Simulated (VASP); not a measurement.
# Ca7Mg20O27 (P1) in VASP: notebook

Ca7Mg20O27 is run at these levels: PBEsol; tasks: single point.

Everything below comes from runs of VASP 6.6.1. Logs are shortened: lines on timing, memory, paths and dates and some standing lists are left out, and cuts for length are marked.

## 1. The cell of the first run

The typed cell holds 54 atoms: a = 9.233 Å, b = 9.233 Å, c = 9.233 Å, α = 60.00°, β = 60.00°, γ = 60.00°.

## 2. Single point, PBEsol

Contents of INCAR:

```
SYSTEM = Ca7Mg20O27
ALGO = Normal
EDIFF = 1E-7
ENCUT = 520
GGA = PS
ISIF = 2
ISMEAR = -1
ISYM = 0
LASPH = .TRUE.
LCHARG = .FALSE.
LREAL = Auto
LWAVE = .FALSE.
NBANDS = 169
NELM = 80
PREC = Accurate
SIGMA = 0.05
```

Contents of KPOINTS:

```
Automatic mesh
0
Gamma
  1 1 1
  0.25 0.25 0.25
```

Contents of POSCAR:

```
Ca7Mg20O27
1.0
    0.0000000000      6.5290540000      6.5290540000
    6.5290540000      0.0000000000      6.5290540000
    6.5290540000      6.5290540000      0.0000000000
O Mg Ca
27 20 7
Direct
    0.4854750000      0.1812900000      0.1659570000
    0.1651050000      0.5027070000      0.4944920000
    0.5104010000      0.8269170000      0.1680550000
    0.5130430000      0.1537760000      0.8266250000
    0.8288790000      0.5111530000      0.4963130000
    0.4924570000      0.8541070000      0.8489450000
    0.1882410000      0.4845810000      0.1599720000
    0.4776990000      0.1678180000      0.5249750000
    0.8650770000      0.5034730000      0.1702950000
    0.1657200000      0.4791080000      0.8554370000
    0.5012140000      0.8225610000      0.5165790000
    0.8156560000      0.5087590000      0.8197130000
    0.1739540000      0.1546220000      0.5038080000
    0.4914670000      0.4832520000      0.1720060000
    0.8322040000      0.1649590000      0.4982340000
    0.1557950000      0.8534240000      0.4885420000
    0.5247140000      0.5121730000      0.8043540000
    0.8533370000      0.8453030000      0.4904210000
    0.1448640000      0.1803500000      0.1925150000
    0.8590480000      0.1477040000      0.1565090000
    0.1600350000      0.8341050000      0.1871840000
    0.1590480000      0.1533250000      0.8417880000
    0.5212770000      0.5150070000      0.4910660000
    0.8199390000      0.8530950000      0.1518280000
    0.8339150000      0.1549430000      0.8299970000
    0.1651750000      0.8308850000      0.8265380000
    0.8488430000      0.8145790000      0.8317430000
    0.0100210000      0.0226220000      0.9692120000
    0.9804700000      0.6834220000      0.9893560000
    0.0053610000      0.9704010000      0.6701430000
    0.3127410000      0.3351760000      0.3433650000
    0.6587400000      0.6695670000      0.9993890000
    0.9872760000      0.6850560000      0.6707130000
    0.6581090000      0.6678020000      0.6898800000
    0.0225260000      0.9985240000      0.3168860000
    0.3178250000      0.3637110000      0.9951860000
    0.6667270000      0.9898960000      0.3215660000
    0.3620080000      0.3304070000      0.6507690000
    0.6619410000      0.6599700000      0.3503420000
    0.0021670000      0.3339140000      0.9963610000
    0.3437680000      0.9846110000      0.3517100000
    0.0045140000      0.3301940000      0.6618520000
    0.3198300000      0.6740490000      0.3466660000
    0.6603080000      0.3252690000      0.6656020000
    0.3472140000      0.6437220000      0.0008220000
    0.3546190000      0.0022630000      0.6509700000
    0.6723550000      0.3264490000      0.3386300000
    0.6630550000      0.9771480000      0.0259530000
    0.6650660000      0.9980340000      0.6647860000
    0.9982700000      0.6781820000      0.3417730000
    0.6718040000      0.3214560000      0.9938690000
    0.3182060000      0.0079940000      0.0012020000
    0.9855850000      0.3245440000      0.3492250000
    0.3247770000      0.6648120000      0.6783850000
```

Potentials or basis: VASP PAW PBE potentials, release 64 (O, Mg, Ca_sv).

Started as:

```bash
cat potpaw_PBE.64/O/POTCAR potpaw_PBE.64/Mg/POTCAR potpaw_PBE.64/Ca_sv/POTCAR > POTCAR
mpirun -np 1 vasp_std > vasp.out
```

OUTCAR:

```text
SYSTEM = Ca7Mg20O27
   EDIFF = 1E-7
   ENCUT = 520
   GGA = PS
   ISIF = 2
   ISMEAR = -1
   ISYM = 0
   LASPH = .TRUE.
   LREAL = Auto
   NELM = 80
   PREC = Accurate

 ion  position               nearest neighbor table
   1  0.485  0.181  0.166-  51 2.14  31 2.17  37 2.21  36 2.21  41 2.23  48 2.27
   2  0.165  0.503  0.494-  31 2.08  50 2.09  43 2.13  42 2.18  38 2.31  33 2.34
   3  0.510  0.827  0.168-  48 1.98  32 2.13  39 2.18  41 2.23  43 2.25  52 2.35
   4  0.513  0.154  0.827-  49 2.07  44 2.08  38 2.14  52 2.24  48 2.29  36 2.48
   5  0.829  0.511  0.496-  39 2.05  53 2.19  50 2.20  42 2.23  34 2.29  44 2.32
   6  0.492  0.854  0.849-  52 2.01  32 2.08  49 2.08  46 2.22  34 2.26  45 2.35
[... 58 lines left out ...]
                            34 2.96  37 2.97  31 2.97  38 3.06  28 3.07  52 3.10  42 3.13  54 3.14
  47  0.672  0.326  0.339-  15 2.09  23 2.24  14 2.28   8 2.31  20 2.36   9 2.42  38 2.87  53 2.93
                            44 2.96  49 3.02  39 3.09  40 3.10  35 3.14  32 3.15  51 3.21  37 3.22
  48  0.663  0.977  0.026-  24 1.86   3 1.98   1 2.27  25 2.29   4 2.29  27 2.34  37 2.81  29 2.83
                            39 2.96  41 2.98  32 2.99  51 3.08  52 3.17  28 3.19  30 3.23  44 3.27
  49  0.665  0.998  0.665-   4 2.07   6 2.08   8 2.15  18 2.15  15 2.18  27 2.29  46 2.91  33 2.93
                            38 2.94  34 2.97  44 3.00  47 3.02  30 3.05  32 3.06  52 3.16  37 3.20
  50  0.998  0.678  0.342-  18 2.07  21 2.07   2 2.09   5 2.20  24 2.41   7 2.45  35 2.96  43 2.97
                            37 2.99  33 3.02  31 3.04  42 3.09  39 3.15  34 3.18  45 3.20  29 3.31
  51  0.672  0.321  0.994-   1 2.14  25 2.16  12 2.17  17 2.22  14 2.22  20 2.29  28 2.95  45 2.99
                            34 3.02  37 3.04  44 3.07  42 3.07  48 3.08  36 3.09  40 3.12  32 3.18
  52  0.318  0.008  0.001-   6 2.01  22 2.08  21 2.18   4 2.24   3 2.35  19 2.38  35 2.83  28 2.94
                            40 2.96  46 3.10  38 3.12  32 3.13  43 3.14  49 3.16  48 3.17  45 3.24
  53  0.986  0.325  0.349-  19 1.97   9 1.99  15 2.04   5 2.19  13 2.24   7 2.38  47 2.93  44 2.96
                            42 3.01  35 3.01  31 3.04  39 3.04  30 3.12  40 3.14  36 3.18  41 3.23
  54  0.325  0.665  0.678-  26 2.05  17 2.16  11 2.18  23 2.22  10 2.25  16 2.35  36 2.85  30 2.89
                            41 2.99  45 2.99  29 3.03  43 3.04  38 3.06  33 3.06  39 3.07  44 3.12

IMPORTANT INFORMATION: All symmetrisations will be switched off!
NOSYMM: (Re-)initialisation of all symmetry stuff for point group C_1.

----------------------------------------------------------------------------------------

                                     Primitive cell

  volume of cell :     556.6482

  direct lattice vectors                    reciprocal lattice vectors
     0.000000000  6.529054000  6.529054000    -0.076580773  0.076580773  0.076580773
     6.529054000  0.000000000  6.529054000     0.076580773 -0.076580773  0.076580773
     6.529054000  6.529054000  0.000000000     0.076580773  0.076580773 -0.076580773

  length of vectors
     9.233476716  9.233476716  9.233476716     0.132641789  0.132641789  0.132641789

  position of ions in fractional coordinates (direct lattice)
     0.485475000  0.181290000  0.165957000
     0.165105000  0.502707000  0.494492000
     0.510401000  0.826917000  0.168055000
     0.513043000  0.153776000  0.826625000
     0.828879000  0.511153000  0.496313000
     0.492457000  0.854107000  0.848945000
[... 46 lines left out ...]
     0.985585000  0.324544000  0.349225000
     0.324777000  0.664812000  0.678385000

  ion indices of the primitive-cell ions
   primitive index   ion index
                 1           1
                 2           2
                 3           3
                 4           4
                 5           5
                 6           6
[... 46 lines left out ...]
                53          53
                54          54

----------------------------------------------------------------------------------------

 KPOINTS: Automatic mesh

Automatic generation of k-mesh.
 Grid dimensions read from file:
 generate k-points for:    1    1    1

 Generating k-lattice:

  Cartesian coordinates                     Fractional coordinates (reciprocal lattice)
    -0.076580773  0.076580773  0.076580773     1.000000000  0.000000000  0.000000000
     0.076580773 -0.076580773  0.076580773     0.000000000  1.000000000  0.000000000
     0.076580773  0.076580773 -0.076580773     0.000000000  0.000000000  1.000000000

  Length of vectors
     0.132641789  0.132641789  0.132641789

  Shift w.r.t. Gamma in fractional coordinates (k-lattice)
     0.250000000  0.250000000  0.250000000

 Subroutine IBZKPT returns following result:
 ===========================================

 Found      4 irreducible k-points:

 Following reciprocal coordinates:
            Coordinates               Weight
  0.250000  0.250000  0.250000      2.000000
  0.250000  0.000000  0.000000      2.000000
  0.000000  0.000000 -0.250000      2.000000
  0.000000  0.250000  0.000000      2.000000
   k-points           NKPTS =      4   k-points in BZ     NKDIM =      4   number of bands    NBANDS=    169
   number of dos      NEDOS =    301   number of ions     NIONS =     54
   total plane-waves  NPLWV = 343000
   dimension x,y,z NGX =    70 NGY =   70 NGZ =   70
   dimension x,y,z NGXF=   140 NGYF=  140 NGZF=  140
   ions per type =              27  20   7
   NGX,Y,Z   is equivalent  to a cutoff of  12.60, 12.60, 12.60 a.u.
   NGXF,Y,Z  is equivalent  to a cutoff of  25.21, 25.21, 25.21 a.u.
 SYSTEM =  Ca7Mg20O27
   PREC   = accura    normal or accurate (medium, high low for compatibility)
   ISTART =      0    job   : 0-new  1-cont  2-samecut
   ICHARG =      2    charge: 1-file 2-atom 10-const
   ISPIN  =      1    spin polarized calculation?
   LNONCOLLINEAR =      F non collinear calculations
   LSORBIT =      F    spin-orbit coupling
   LASPH  =      T    aspherical Exc in radial PAW
   ENCUT  =  520.0 eV  38.22 Ry    6.18 a.u.  17.17 17.17 17.17*2*pi/ulx,y,z
   NELM   =     80;   NELMIN=  2; NELMDL= -5     # of ELM steps
   EDIFF  = 0.1E-06   stopping-criterion for ELM
   LREAL  =      T    real-space projection
   EDIFFG = 0.1E-05   stopping-criterion for IOM
   NSW    =      0    number of steps for IOM
   IBRION =     -1    ionic relax: 0-MD 1-quasi-New 2-CG
   NFREE  =      0    steps in history (QN), initial steepest desc. (CG)
   ISIF   =      2    stress and relaxation
   ISYM   =      0    0-nonsym 1-usesym 2-fastsym
   POTIM  = 0.5000    time-step for ionic-motion
   TEBEG  =    0.0;   TEEND  =   0.0 temperature during run
   PSTRESS=    0.0 pullay stress
   NELECT =     272.0000    total number of electrons
   NUPDOWN=      -1.0000    fix difference up-down
   EMIN   =  10.00;   EMAX   =-10.00  energy-range for DOS
   EFERMI =   0.00;   METHOD = LEGACY
   ISMEAR =    -1;   SIGMA  =   0.05  broadening in eV -4-tet -1-fermi 0-gaus
   EFERMI_NEDOS =   21; number of points for ismear=-14 and -15
   IALGO  =     38    algorithm
   IMIX   =      4    mixing-type and parameters
     AMIX     =   0.40;   BMIX     =  1.00
     AMIX_MAG =   1.60;   BMIX_MAG =  1.00
  volume/ion in A,a.u.               =      10.31        69.56
  Fermi-wavevector in a.u.,A,eV,Ry     =   1.289449  2.436705 22.622121  1.662679
  Thomas-Fermi vector in A             =   2.421341
   LORBIT       =      0    0 simple, 1 ext, 2 COOP (PROOUT), +10 PAW based schemes
   GGA     = PS    functional components
   LHFCALC =     F    Hartree Fock is set to
   AEXX    =    0.0000 exact exchange contribution
   IVDW    =     0    specifies the selected vdW correction
   LEPSILON=     F    determine dielectric tensor
   LRPA    =     F    only Hartree local field effects (RPA)
 non-spin polarized calculation
  energy-cutoff  :      520.00
  volume of cell :      556.65
 maximum number of plane-waves:     14953
 NGX is ok and might be reduce to    70
   NGX = 35   NGY = 35   NGZ = 35

 number of electron     271.9999989 magnetization

 Free energy of the ion-electron system (eV)
  ---------------------------------------------------
  ext. energy  EPLUGINS =         0.00000000
  ---------------------------------------------------
  free energy    TOTEN  =      -326.73093368 eV

  energy without entropy =     -326.73093368  energy(sigma->0) =     -326.73093368

 E-fermi :   4.7946     XC(G=0): -11.1981

 val. band max:        3.4578700818   @ k =   0.2500   0.0000   0.0000
 cond. band min:       7.2041397534   @ k =   0.0000   0.2500   0.0000
 fundamental gap:      3.7462696716
 Fermi energy:         4.7946116078

 k-point     1 :       0.2500    0.2500    0.2500
  band No.  band energies     occupation
      1     -33.6085      2.00000
      2     -33.0126      2.00000
      3     -32.9479      2.00000
      4     -32.8532      2.00000
      5     -32.6292      2.00000
      6     -32.5862      2.00000
[... 140 lines left out ...]
    147       9.8294      0.00000
    148       9.9431      0.00000

 k-point     2 :       0.2500    0.0000    0.0000
  band No.  band energies     occupation
      1     -33.6085      2.00000
      2     -33.0126      2.00000
      3     -32.9479      2.00000
      4     -32.8532      2.00000
      5     -32.6291      2.00000
      6     -32.5862      2.00000
[... 140 lines left out ...]
    147       9.8428      0.00000
    148       9.9044      0.00000

 k-point     3 :       0.0000    0.0000   -0.2500
  band No.  band energies     occupation
      1     -33.6085      2.00000
      2     -33.0126      2.00000
      3     -32.9479      2.00000
      4     -32.8532      2.00000
      5     -32.6291      2.00000
      6     -32.5862      2.00000
[... 140 lines left out ...]
    147       9.8557      0.00000
    148       9.8987      0.00000

 k-point     4 :       0.0000    0.2500    0.0000
  band No.  band energies     occupation
      1     -33.6085      2.00000
      2     -33.0126      2.00000
      3     -32.9479      2.00000
      4     -32.8532      2.00000
      5     -32.6291      2.00000
      6     -32.5862      2.00000
[... 140 lines left out ...]
    147       9.8060      0.00000
    148       9.8924      0.00000
 [bands above 148 left out]

------------------------ aborting loop because EDIFF is reached ----------------------------------------

  FORCE on cell =-STRESS in cart. coord.  units (eV):
  Direction    XX          YY          ZZ          XY          YZ          ZX
  --------------------------------------------------------------------------------------
  -------------------------------------------------------------------------------------
  Total       39.7977455     39.1617865     42.6198766     -1.3947996      1.6864421     -1.6644322
  in kB      114.5482017    112.7177472    122.6710248     -4.0145938      4.8540164     -4.7906663
  external PRESSURE =     116.6456579 kB  Pullay stress =       0.0000000 kB

 VOLUME and BASIS-vectors are now :
 -----------------------------------------------------------------------------
  energy-cutoff  :      520.00
  volume of cell :      556.65
      direct lattice vectors                 reciprocal lattice vectors
     0.000000000  6.529054000  6.529054000    -0.076580773  0.076580773  0.076580773
     6.529054000  0.000000000  6.529054000     0.076580773 -0.076580773  0.076580773
     6.529054000  6.529054000  0.000000000     0.076580773  0.076580773 -0.076580773

 POSITION                                       TOTAL-FORCE (eV/Angst)
 -----------------------------------------------------------------------------------
      2.26719      4.25323      4.35334         0.133432      1.353174     -2.017751
      6.51077      4.30654      4.36018         0.548328      2.988898      0.105399
      6.49623      4.42968      8.73142         0.372204      0.900535     -4.157133
      6.40109      8.74676      4.35370         2.883048     -1.886272      1.703147
      6.57780      8.65225      8.74914         1.413912      0.661362     -1.094724
     11.11932      8.75809      8.79179        -4.517063      0.161696     -2.860870
[... 46 lines left out ...]
      4.39907      8.71505      8.55390         1.808431      2.297879      2.197567
      8.76981      6.54970      6.46108        -1.243087     -0.357075      0.053774
 -----------------------------------------------------------------------------------
    total drift:                               -0.000564      0.012649     -0.020383

  FREE ENERGIE OF THE ION-ELECTRON SYSTEM (eV)
  ---------------------------------------------------
  free  energy   TOTEN  =      -326.7309336776 eV

  energy  without entropy=     -326.7309336776  energy(sigma->0) =     -326.73093368
```

Wall time 20 min (1 thread of Intel Xeon Platinum 8259CL at 2.50GHz (Skylake/Cascade Lake), shared host); peak memory 0.83 GiB.

Results:

```
Free energy            : -326.7309 eV
Pressure               : 11.7 GPa
Largest force          : 6.783 eV/Å
Band gap on the k mesh : 3.75 eV
```

Forces in eV/Å, atoms in the order of the input:
```
O    0.133  1.353 -2.018
O    0.548  2.989  0.105
O    0.372  0.901 -4.157
O    2.883 -1.886  1.703
O    1.414  0.661 -1.095
O   -4.517  0.162 -2.861
O    1.298 -0.624  1.582
O   -1.469 -1.653  1.773
O   -0.199 -5.169 -1.367
O   -0.787 -1.781  0.422
O    0.151 -0.693  2.472
O    0.787  2.393  2.159
O    0.432  1.597  0.211
O    1.635  0.871  1.514
O    0.437 -0.524 -1.568
O   -0.887  1.427 -0.563
O    1.071  0.079 -2.413
O    0.847 -0.429 -1.179
O   -4.824 -0.182  0.416
O    1.397 -0.204  0.025
O   -1.623  0.202  1.389
O    0.240 -2.264  2.304
O   -1.756 -0.886 -3.303
O    0.021  5.985  0.196
O   -1.381 -0.150  1.544
O    2.229  0.556 -0.195
O   -0.001 -0.207 -0.276
Mg  -0.420  0.278 -2.936
Mg   0.207  2.830 -0.067
Mg   2.075 -0.843  1.750
Mg  -0.932  0.165  0.614
Mg   0.208  0.679 -0.385
Mg  -2.256 -0.146 -0.788
Mg  -1.668 -1.418  0.913
Mg   1.606 -0.931 -0.642
Mg  -1.261  1.883 -1.760
Mg   0.806  0.671  1.078
Mg   1.538 -0.535 -1.155
Mg  -0.758  0.457  1.602
Mg   0.442  0.619 -0.141
Mg   0.733 -1.908  0.407
Mg   0.007 -0.371 -0.267
Mg  -1.132 -0.301  0.385
Mg   0.211  1.355  1.032
Mg   1.382 -0.218 -0.277
Mg   1.030 -0.734 -1.934
Mg  -0.507 -0.580  0.212
Ca  -0.092 -6.217  2.712
Ca  -0.709  0.686  1.289
Ca  -2.328 -1.928 -1.315
Ca   0.419  0.549 -0.040
Ca   2.382  1.497  0.643
Ca   1.808  2.298  2.198
Ca  -1.243 -0.357  0.054
```

Caveat: the k points lie up to 0.83 Å⁻¹ apart; the PAW data sets were made with another functional, which shifts forces and pressure a little; a shifted mesh leaves out Γ, where band edges can lie. A k mesh can miss the band edges.

(Continued in part 2 of 2.)
